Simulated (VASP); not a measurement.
OSZICAR of a VASP run on CdI$_{2}$ (cell sheared from the space group 164 structure, atoms relaxed at fixed cell):

### OSZICAR
```
       N       E                     dE             d eps       ncg     rms          rms(c)
DAV:   1     0.156842429465E+03    0.15684E+03   -0.10912E+04  2592   0.121E+03
DAV:   2     0.309978521427E+01   -0.15374E+03   -0.15082E+03  3226   0.267E+02
DAV:   3    -0.575809781023E+01   -0.88579E+01   -0.88426E+01  2961   0.662E+01
DAV:   4    -0.590481109318E+01   -0.14671E+00   -0.14670E+00  4104   0.779E+00
DAV:   5    -0.590556222828E+01   -0.75114E-03   -0.75113E-03  3390   0.516E-01    0.593E+00
DAV:   6    -0.557394196321E+01    0.33162E+00   -0.72394E-01  2768   0.865E+00    0.505E+00
DAV:   7    -0.554570399495E+01    0.28238E-01   -0.22704E-01  3079   0.309E+00    0.215E+00
DAV:   8    -0.554557629217E+01    0.12770E-03   -0.27480E-02  2958   0.197E+00    0.394E-01
DAV:   9    -0.554548827901E+01    0.88013E-04   -0.29801E-03  3396   0.615E-01    0.115E-01
DAV:  10    -0.554551034614E+01   -0.22067E-04   -0.35294E-04  2978   0.198E-01    0.359E-02
DAV:  11    -0.554552723756E+01   -0.16891E-04   -0.38254E-05  3295   0.536E-02    0.162E-02
DAV:  12    -0.554552765053E+01   -0.41297E-06   -0.20073E-06  3605   0.118E-02    0.109E-02
DAV:  13    -0.554552743685E+01    0.21368E-06   -0.17337E-06  3278   0.117E-02    0.190E-03
DAV:  14    -0.554552744336E+01   -0.65136E-08   -0.20299E-07  2422   0.477E-03
   1 F= -.55455274E+01 E0= -.55455274E+01  d E =-.554553E+01
       N       E                     dE             d eps       ncg     rms          rms(c)
DAV:   1    -0.554555137396E+01   -0.23937E-04   -0.11095E-03  2631   0.143E-01    0.116E-02
DAV:   2    -0.554555515437E+01   -0.37804E-05   -0.41362E-05  3159   0.333E-02    0.370E-03
DAV:   3    -0.554555505104E+01    0.10334E-06   -0.39762E-07  3369   0.414E-03    0.261E-03
DAV:   4    -0.554555495977E+01    0.91265E-07   -0.17236E-07  2037   0.233E-03
   2 F= -.55455550E+01 E0= -.55455550E+01  d E =-.275164E-04
       N       E                     dE             d eps       ncg     rms          rms(c)
DAV:   1    -0.554559138463E+01   -0.36334E-04   -0.10001E-02  2604   0.431E-01    0.352E-02
DAV:   2    -0.554562566417E+01   -0.34280E-04   -0.37179E-04  3136   0.999E-02    0.110E-02
DAV:   3    -0.554562496234E+01    0.70183E-06   -0.36025E-06  3379   0.125E-02    0.769E-03
DAV:   4    -0.554562452673E+01    0.43561E-06   -0.15863E-06  3134   0.690E-03    0.219E-03
DAV:   5    -0.554562450095E+01    0.25774E-07   -0.22484E-07  2773   0.267E-03
   3 F= -.55456245E+01 E0= -.55456245E+01  d E =-.970576E-04
       N       E                     dE             d eps       ncg     rms          rms(c)
DAV:   1    -0.554557169597E+01    0.52831E-04   -0.39995E-02  2592   0.861E-01    0.703E-02
DAV:   2    -0.554570973394E+01   -0.13804E-03   -0.14934E-03  3119   0.200E-01    0.220E-02
DAV:   3    -0.554570718447E+01    0.25495E-05   -0.14438E-05  3389   0.251E-02    0.154E-02
DAV:   4    -0.554570582475E+01    0.13597E-05   -0.63093E-06  3151   0.138E-02    0.440E-03
DAV:   5    -0.554570583562E+01   -0.10878E-07   -0.90276E-07  2939   0.534E-03
   4 F= -.55457058E+01 E0= -.55457058E+01  d E =-.178392E-03
       N       E                     dE             d eps       ncg     rms          rms(c)
DAV:   1    -0.554510362663E+01    0.60220E-03   -0.16000E-01  2591   0.172E+00    0.140E-01
DAV:   2    -0.554565689282E+01   -0.55327E-03   -0.59798E-03  3125   0.400E-01    0.441E-02
DAV:   3    -0.554564716319E+01    0.97296E-05   -0.57741E-05  3394   0.501E-02    0.310E-02
DAV:   4    -0.554564246708E+01    0.46961E-05   -0.25102E-05  3110   0.274E-02    0.895E-03
DAV:   5    -0.554564274023E+01   -0.27315E-06   -0.36132E-06  2978   0.107E-02    0.399E-03
DAV:   6    -0.554564270112E+01    0.39116E-07   -0.60760E-08  2367   0.193E-03
   5 F= -.55456427E+01 E0= -.55456427E+01  d E =-.115258E-03
       N       E                     dE             d eps       ncg     rms          rms(c)
DAV:   1    -0.554544956484E+01    0.19318E-03   -0.79751E-02  2586   0.121E+00    0.982E-02
DAV:   2    -0.554572348038E+01   -0.27392E-03   -0.29496E-03  3085   0.282E-01    0.307E-02
DAV:   3    -0.554571916009E+01    0.43203E-05   -0.28631E-05  3419   0.354E-02    0.216E-02
DAV:   4    -0.554571760884E+01    0.15512E-05   -0.12823E-05  3144   0.195E-02    0.609E-03
DAV:   5    -0.554571798561E+01   -0.37677E-06   -0.18469E-06  2934   0.766E-03    0.276E-03
DAV:   6    -0.554571803266E+01   -0.47047E-07   -0.29583E-08  1890   0.136E-03
   6 F= -.55457180E+01 E0= -.55457180E+01  d E =-.190589E-03
       N       E                     dE             d eps       ncg     rms          rms(c)
DAV:   1    -0.554572351035E+01   -0.55247E-05   -0.12241E-02  2586   0.476E-01    0.395E-02
DAV:   2    -0.554576543819E+01   -0.41928E-04   -0.45068E-04  3211   0.110E-01    0.127E-02
DAV:   3    -0.554576486623E+01    0.57196E-06   -0.42906E-06  3378   0.135E-02    0.896E-03
DAV:   4    -0.554576484129E+01    0.24941E-07   -0.18428E-06  3120   0.736E-03    0.266E-03
DAV:   5    -0.554576496777E+01   -0.12649E-06   -0.25617E-07  2823   0.283E-03    0.114E-03
DAV:   6    -0.554576498695E+01   -0.19174E-07   -0.45364E-09  1578   0.531E-04
   7 F= -.55457650E+01 E0= -.55457650E+01  d E =-.469543E-04
```

**Question.** Which electronic solver shows in the log?

**Answer.** It is blocked Davidson (ALGO = Normal, or the opening steps of other solvers). The INCAR had ALGO = Normal.

**Question.** Can the final energy be trusted as converged?

**Answer.** Self-consistency was reached. It stopped with EDIFF = 1E-7, NELM = 100, NSW = 30 and EDIFFG = -0.01 after 7 ionic steps (PBE GGA, plane waves, VASP's PBE PAW potentials (set 64)). Without a dispersion term in the relaxation, distances and binding between the weakly bound layers, chains or molecules are unreliable, and so is what depends on them.

The compound is CdI2 in the 1T layered structure. This cell was sheared on purpose and held fixed while the atoms relaxed. Symmetry was kept, so distortions that lower it aren't found.
